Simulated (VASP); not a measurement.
All values below come from PBE GGA, VASP's PBE PAW potentials (set 64) (plane waves; VASP 6.6.1).

A VASP calculation is set up with these files.

File KPOINTS:
```
Automatic
0
G
 9 9 9
0 0 0
```

INCAR:
```
ISIF  =  3   ! ions, shape and volume
NSW  =  40   ! most ionic steps
LMAXMIX  =  4   ! l cut-off of mixed one-centre charges
EDIFFG  =  -0.02
SYSTEM  =  CdS
LWAVE  =  .FALSE.
PREC  =  Accurate
LCHARG  =  .FALSE.
IBRION  =  2   ! conjugate gradients
NELM  =  100   ! most electronic steps
EDIFF  =  1E-6
ENCUT  =  500
ALGO  =  Normal
LREAL  =  .FALSE.
SIGMA  =  0.05
GGA  =  PE   ! PBE
PSTRESS  =  450
ISMEAR  =  0
LASPH  =  .TRUE.   ! aspherical one-centre terms
```

File POSCAR:
```
CdS
1
    0.0000000000     2.6281304675     2.6281304675
    2.6281304675    -0.0000000000     2.6281304675
    2.6281304675     2.6281304675     0.0000000000
Cd S
1 1
Direct
  0.0000000000   0.0000000000   0.0000000000
  0.2500000000   0.2500000000   0.2500000000
```

POTCAR, in this order: Cd S (PBE.64 set). Program: vasp_std.

The resulting files:

OUTCAR:
```
 ion  position               nearest neighbor table
   1  0.000  0.000  0.000-   2 2.28   2 2.28   2 2.28   2 2.28
   2  0.250  0.250  0.250-   1 2.28   1 2.28   1 2.28   1 2.28
  LATTYP: Found a face centered cubic cell.
 ALAT       =     5.2562609350
 Subroutine PRICEL returns:
 Original cell was already a primitive cell.
 Subroutine GETGRP returns: Found 24 space group operations
The static configuration has the point symmetry T_d .
The dynamic configuration has the point symmetry T_d .
 Subroutine INISYM returns: Found 24 space group operations
 Subroutine IBZKPT returns following result:
 Found     35 irreducible k-points:

 Following reciprocal coordinates:
            Coordinates               Weight
  0.000000  0.000000  0.000000      1.000000
  0.111111  0.000000  0.000000      8.000000
  0.222222  0.000000  0.000000      8.000000
  0.333333  0.000000  0.000000      8.000000
  0.444444  0.000000  0.000000      8.000000
  0.111111  0.111111  0.000000      6.000000
  0.222222  0.111111  0.000000     24.000000
  0.333333  0.111111  0.000000     24.000000
  0.444444  0.111111  0.000000     24.000000
 -0.444444  0.111111  0.000000     24.000000
 -0.333333  0.111111  0.000000     24.000000
 -0.222222  0.111111  0.000000     24.000000
 -0.111111  0.111111  0.000000     12.000000
  0.222222  0.222222  0.000000      6.000000
  0.333333  0.222222  0.000000     24.000000
  0.444444  0.222222  0.000000     24.000000
 -0.444444  0.222222  0.000000     24.000000
 -0.333333  0.222222  0.000000     24.000000
 -0.222222  0.222222  0.000000     12.000000
  0.333333  0.333333  0.000000      6.000000
  0.444444  0.333333  0.000000     24.000000
 -0.444444  0.333333  0.000000     24.000000
 -0.333333  0.333333  0.000000     12.000000
  0.444444  0.444444  0.000000      6.000000
 -0.444444  0.444444  0.000000     12.000000
  0.333333  0.222222  0.111111     24.000000
  0.444444  0.222222  0.111111     48.000000
 -0.444444  0.222222  0.111111     48.000000
  0.444444  0.333333  0.111111     24.000000
 -0.444444  0.333333  0.111111     48.000000
 -0.333333  0.333333  0.111111     48.000000
 -0.222222  0.333333  0.111111     24.000000
 -0.444444  0.444444  0.111111     24.000000
 -0.333333  0.444444  0.111111     24.000000
 -0.333333  0.444444  0.222222     24.000000
   k-points           NKPTS =     35   k-points in BZ     NKDIM =     35   number of bands    NBANDS=     13
   number of dos      NEDOS =    301   number of ions     NIONS =      2
   total plane-waves  NPLWV =  21952
   dimension x,y,z NGX =    28 NGY =   28 NGZ =   28
   dimension x,y,z NGXF=    56 NGYF=   56 NGZF=   56
   ions per type =               1   1
   PREC   = accura    normal or accurate (medium, high low for compatibility)
   ISTART =      0    job   : 0-new  1-cont  2-samecut
   ICHARG =      2    charge: 1-file 2-atom 10-const
   ISPIN  =      1    spin polarized calculation?
   LNONCOLLINEAR =      F non collinear calculations
   LSORBIT =      F    spin-orbit coupling
   INIWAV =      1    electr: 0-lowe 1-rand  2-diag
   ENCUT  =  500.0 eV  36.75 Ry    6.06 a.u.   6.78  6.78  6.78*2*pi/ulx,y,z
   NELM   =    100;   NELMIN=  2; NELMDL= -5     # of ELM steps
   EDIFF  = 0.1E-05   stopping-criterion for ELM
   LREAL  =      F    real-space projection
   NLSPLINE    = F    spline interpolate recip. space projectors
   LMAXMIX     =    4 max onsite mixed and CHGCAR
   VOSKOWN=      0    Vosko Wilk Nusair interpolation
   EDIFFG = -.2E-01   stopping-criterion for IOM
   NSW    =     40    number of steps for IOM
   NBLOCK =      1;   KBLOCK =     40    inner block; outer block
   IBRION =      2    ionic relax: 0-MD 1-quasi-New 2-CG
...
```

File OSZICAR:
```
       N       E                     dE             d eps       ncg     rms          rms(c)
DAV:   1     0.112685547813E+03    0.11269E+03   -0.96134E+03   950   0.129E+03
DAV:   2    -0.954491684794E+00   -0.11364E+03   -0.10779E+03  1070   0.306E+02
DAV:   3    -0.512285275323E+01   -0.41684E+01   -0.41604E+01  1075   0.616E+01
DAV:   4    -0.515098804779E+01   -0.28135E-01   -0.28131E-01  1050   0.504E+00
DAV:   5    -0.515132101802E+01   -0.33297E-03   -0.33297E-03  1025   0.546E-01    0.174E+01
DAV:   6    -0.457764848917E+01    0.57367E+00   -0.10570E+00  1352   0.185E+01    0.122E+01
DAV:   7    -0.454200191121E+01    0.35647E-01   -0.43068E-01   960   0.569E+00    0.408E+00
DAV:   8    -0.453847162132E+01    0.35303E-02   -0.51681E-02   995   0.382E+00    0.734E-01
DAV:   9    -0.453812606463E+01    0.34556E-03   -0.65281E-03   995   0.147E+00    0.164E-01
DAV:  10    -0.453814535930E+01   -0.19295E-04   -0.47391E-04   990   0.418E-01    0.746E-02
DAV:  11    -0.453816582305E+01   -0.20464E-04   -0.50875E-05   995   0.682E-02    0.118E-02
DAV:  12    -0.453817135840E+01   -0.55353E-05   -0.14118E-05   965   0.554E-02    0.117E-02
DAV:  13    -0.453817113943E+01    0.21896E-06   -0.33875E-06  1040   0.325E-02
   1 F= 0.56588352E+01 E0= 0.56588352E+01  d E =0.565884E+01
```

File OUTCAR:
```
------------------------ aborting loop because EDIFF is reached ----------------------------------------
  FORCE on cell =-STRESS in cart. coord.  units (eV):
  Direction    XX          YY          ZZ          XY          YZ          ZX
  --------------------------------------------------------------------------------------
  Total       10.2212253     10.2212253     10.2212253      0.0000000      0.0000000      0.0000000
  in kB      451.0687962    451.0687962    451.0687962      0.0000000      0.0000000      0.0000000
  external PRESSURE =       1.0687962 kB  Pullay stress =     450.0000000 kB
  volume of cell :       36.31
      direct lattice vectors                 reciprocal lattice vectors
     0.000000000  2.628130468  2.628130468    -0.190249307  0.190249307  0.190249307
     2.628130468  0.000000000  2.628130468     0.190249307 -0.190249307  0.190249307
     2.628130468  2.628130468  0.000000000     0.190249307  0.190249307 -0.190249307
  FREE ENERGIE OF THE ION-ELECTRON SYSTEM (eV)
  ---------------------------------------------------
  free  energy   TOTEN  =        -4.5381711394 eV

  energy  without entropy=       -4.5381711394  energy(sigma->0) =       -4.53817114
  enthalpy is  TOTEN    =         5.6588352156 eV   P V=       10.1970063551

 reached required accuracy - stopping structural energy minimisation
```
(Selected blocks of OUTCAR.)

File OUTCAR:
```
 val. band max:        4.6583054741   @ k =   0.0000   0.0000   0.0000

 cond. band min:       6.3842914068   @ k =   0.0000   0.0000   0.0000


 Fermi energy:         4.8590503223

 k-point     1 :       0.0000    0.0000    0.0000
  band No.  band energies     occupation
      1     -10.2316      2.00000
      2      -4.9207      2.00000
      3      -4.9207      2.00000
      4      -4.9207      2.00000
      5      -3.8858      2.00000
      6      -3.8858      2.00000
      7       4.6583      2.00000
      8       4.6583      2.00000
      9       4.6583      2.00000
     10       6.3843      0.00000
     11      10.8353      0.00000
     12      10.8353      0.00000
     13      10.8353      0.00000

 k-point     2 :       0.1111    0.0000    0.0000
  band No.  band energies     occupation
      1     -10.1405      2.00000
      2      -4.8840      2.00000
      3      -4.8840      2.00000
      4      -4.8796      2.00000
      5      -3.8895      2.00000
      6      -3.8895      2.00000
      7       3.5913      2.00000
      8       4.4806      2.00000
      9       4.4806      2.00000
     10       7.1088      0.00000
     11      10.7308      0.00000
     12      11.0772      0.00000
     13      11.0772      0.00000

 k-point     3 :       0.2222    0.0000    0.0000
  band No.  band energies     occupation
      1      -9.9074      2.00000
      2      -4.7987      2.00000
      3      -4.7987      2.00000
      4      -4.6985      2.00000
      5      -3.8853      2.00000
      6      -3.8853      2.00000
      7       1.7719      2.00000
      8       4.0653      2.00000
      9       4.0653      2.00000
     10       7.8301      0.00000
     11      10.9556      0.00000
     12      11.4889      0.00000
     13      11.4889      0.00000

 k-point     4 :       0.3333    0.0000    0.0000
  band No.  band energies     occupation
      1      -9.6418      2.00000
      2      -4.7210      2.00000
      3      -4.7210      2.00000
...
```

The compound is CdS in the zinc blende structure, a metastable form; wurtzite is the usual one. It was relaxed first under an external pressure of 45 GPa.
